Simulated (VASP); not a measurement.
Method: PBE GGA, VASP's PBE PAW potentials (set 64) (plane waves; VASP 6.6.1).

The input files of a VASP run:

### INCAR
```
SYSTEM  =  Mg2Ge
SIGMA  =  0.05
LASPH  =  T   ! aspherical one-centre terms
EDIFF  =  1E-6   ! SCF stop (eV)
LREAL  =  F
LCHARG  =  F
ENCUT  =  500
NELM  =  100
LMAXMIX  =  4   ! l cut-off of mixed one-centre charges
ISMEAR  =  0   ! Gaussian
PREC  =  Accurate
NSW  =  40
LWAVE  =  F
EDIFFG  =  -0.02   ! ionic stop
IBRION  =  2   ! conjugate gradients
ISIF  =  3
GGA  =  PE   ! PBE
ALGO  =  Normal
```

KPOINTS:
```
K-points
0
G
 6 6 6
```

File POSCAR:
```
Mg2Ge
1
    0.0000000000     3.2034967181     3.2034967181
    3.2034967181     0.0000000000     3.2034967181
    3.2034967181     3.2034967181    -0.0000000000
Mg Ge
2 1
Direct
  0.2500000000   0.2500000000   0.2500000000
  0.7500000000   0.7500000000   0.7500000000
  1.0000000000   0.0000000000   0.0000000000
```

POTCAR, in this order: Mg Ge_d (PBE.64 set). Program: vasp_std.

Task: Predict the energy per atom (σ→0), band gap (on the k-mesh).

Result: 
```json
{
  "energy per atom (σ→0)": "-2.779 eV/atom",
  "band gap (on the k-mesh)": "0.15 eV"
}
```

### OSZICAR
```
...
DAV:   6    -0.841788422691E+01    0.40644E+00   -0.58025E-01   516   0.434E+00    0.171E+00
DAV:   7    -0.833508875751E+01    0.82795E-01   -0.29672E-01   496   0.381E+00    0.540E-01
DAV:   8    -0.833600967044E+01   -0.92091E-03   -0.18033E-02   511   0.231E+00    0.128E-01
DAV:   9    -0.833595416190E+01    0.55509E-04   -0.12985E-03   506   0.680E-01    0.288E-02
DAV:  10    -0.833597231548E+01   -0.18154E-04   -0.10122E-04   456   0.108E-01    0.113E-02
DAV:  11    -0.833597913549E+01   -0.68200E-05   -0.19867E-05   446   0.616E-02    0.467E-03
DAV:  12    -0.833597904066E+01    0.94821E-07   -0.34997E-06   501   0.215E-02
   1 F= -.83359790E+01 E0= -.83359356E+01  d E =-.833598E+01
```

The compound is Mg2Ge in the antifluorite structure. It was relaxed first.
